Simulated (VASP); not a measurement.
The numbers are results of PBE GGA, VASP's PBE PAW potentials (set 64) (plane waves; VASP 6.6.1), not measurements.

The input files of a VASP run:

### POSCAR
```
MgS
1
    0.0000000000     2.6000000000     2.6000000000
    2.6000000000     0.0000000000     2.6000000000
    2.6000000000     2.6000000000     0.0000000000
Mg S
1 1
Direct
  0.0000000000   0.0000000000   0.0000000000
  0.5000000000   0.5000000000   0.5000000000
```

**KPOINTS**
```
Automatic mesh
0
G
4 4 4
0 0 0
```

### INCAR
```
SYSTEM=MgS
PREC=Normal; ENCUT=500; LREAL=.FALSE.
LASPH=.TRUE.; NBANDS=64
EDIFF=1E-8; NELM=1; ALGO=Exact
ISMEAR=0; SIGMA=0.01
GGA=PE
LWAVE=.TRUE.; LCHARG=.FALSE.
LOPTICS=.TRUE.
```

POTCAR, in this order: Mg_sv_GW S_GW (PBE.64 set). Program: vasp_std. Read from the step before: WAVECAR.

The run wrote:

File OUTCAR:
```
 ion  position               nearest neighbor table
   1  0.000  0.000  0.000-
   2  0.500  0.500  0.500-
  LATTYP: Found a face centered cubic cell.
 ALAT       =     5.2000000000
 Subroutine PRICEL returns:
 Original cell was already a primitive cell.
 Subroutine GETGRP returns: Found 48 space group operations
The static configuration has the point symmetry O_h .
The dynamic configuration has the point symmetry O_h .
 Subroutine INISYM returns: Found 48 space group operations
 Subroutine IBZKPT returns following result:
 Found      8 irreducible k-points:

 Following reciprocal coordinates:
            Coordinates               Weight
  0.000000  0.000000  0.000000      1.000000
  0.250000  0.000000  0.000000      8.000000
  0.500000  0.000000  0.000000      4.000000
  0.250000  0.250000  0.000000      6.000000
  0.500000  0.250000  0.000000     24.000000
 -0.250000  0.250000  0.000000     12.000000
  0.500000  0.500000  0.000000      3.000000
 -0.250000  0.500000  0.250000      6.000000
   k-points           NKPTS =      8   k-points in BZ     NKDIM =      8   number of bands    NBANDS=     64
   number of dos      NEDOS =    301   number of ions     NIONS =      2
   total plane-waves  NPLWV =   8000
   dimension x,y,z NGX =    20 NGY =   20 NGZ =   20
   dimension x,y,z NGXF=    40 NGYF=   40 NGZF=   40
   ions per type =               1   1
   PREC   = normal    normal or accurate (medium, high low for compatibility)
   ISTART =      1    job   : 0-new  1-cont  2-samecut
   ICHARG =      0    charge: 1-file 2-atom 10-const
   ISPIN  =      1    spin polarized calculation?
   LNONCOLLINEAR =      F non collinear calculations
   LSORBIT =      F    spin-orbit coupling
   INIWAV =      1    electr: 0-lowe 1-rand  2-diag
   ENCUT  =  500.0 eV  36.75 Ry    6.06 a.u.   6.70  6.70  6.70*2*pi/ulx,y,z
   NELM   =      1;   NELMIN=  2; NELMDL=  0     # of ELM steps
   EDIFF  = 0.1E-07   stopping-criterion for ELM
...
```

**OSZICAR**
```
       N       E                     dE             d eps       ncg     rms          rms(c)
DIA:   1    -0.225896025402E+02   -0.22590E+02    0.00000E+00     0   0.000E+00
   1 F= -.22589603E+02 E0= -.22589603E+02  d E =-.128317E-34
 imaginary and real dielectric function
```

**OUTCAR**
```


 plasma frequency squared (from intraband transitions) (eV^2)
  --------------------------------------------------------------------------------------
       0.000       0.000       0.000
       0.000       0.000       0.000
       0.000       0.000       0.000

 plasma frequency squared (from interband transitions, int dw w eps(2)(w)) (eV^2)
  --------------------------------------------------------------------------------------
     448.752       0.000      -0.000      -0.000      -0.000      -0.000
      -0.000       0.000     448.752       0.000      -0.000       0.000
      -0.000       0.000      -0.000      -0.000     448.752       0.000
```
(Selected blocks of OUTCAR.)

OUTCAR:
```
 val. band max:        4.0977505456   @ k =   0.0000   0.0000   0.0000

 cond. band min:       6.8624038240   @ k =   0.5000   0.5000   0.0000



 k-point     1 :       0.0000    0.0000    0.0000
  band No.  band energies     occupation
      1     -70.6516      2.00000
      2     -37.4072      2.00000
      3     -37.4070      2.00000
      4     -37.4070      2.00000
      5      -8.5820      2.00000
      6       4.0977      2.00000
      7       4.0978      2.00000
      8       4.0978      2.00000
      9       7.8181      0.00000
     10      11.9965      0.00000
     11      11.9965      0.00000
     12      11.9965      0.00000
     13      14.3503      0.00000
     14      14.3503      0.00000
     15      16.6278      0.00000
     16      17.3509      0.00000
     17      17.3516      0.00000
     18      17.3516      0.00000
     19      25.2598      0.00000
     20      29.8649      0.00000
     21      29.8649      0.00000
     22      29.8650      0.00000
     23      34.8242      0.00000
     24      34.8242      0.00000
     25      35.1296      0.00000
     26      35.1296      0.00000
     27      35.1296      0.00000
     28      38.9073      0.00000
     29      38.9075      0.00000
     30      38.9075      0.00000
     31      40.2145      0.00000
     32      40.2145      0.00000
     33      45.3032      0.00000
     34      45.3032      0.00000
     35      45.3035      0.00000
     36      47.3137      0.00000
     37      51.3608      0.00000
     38      51.3612      0.00000
     39      51.3612      0.00000
     40      54.6076      0.00000
     41      54.6077      0.00000
     42      54.6077      0.00000
     43      54.8310      0.00000
     44      54.8312      0.00000
     45      54.8312      0.00000
     46      55.9976      0.00000
     47      56.4522      0.00000
     48      56.4522      0.00000
     49      56.4522      0.00000
     50      57.0787      0.00000
     51      57.0787      0.00000
     52      57.0790      0.00000
...
```

The density is held fixed in this step, so its total energy and stress have no physical meaning.

The compound is MgS in the rock salt structure. The cell was not relaxed at this level. The k-mesh is coarse (spacing up to 0.52 per Å, 2π included), so the numbers may not be converged in it.
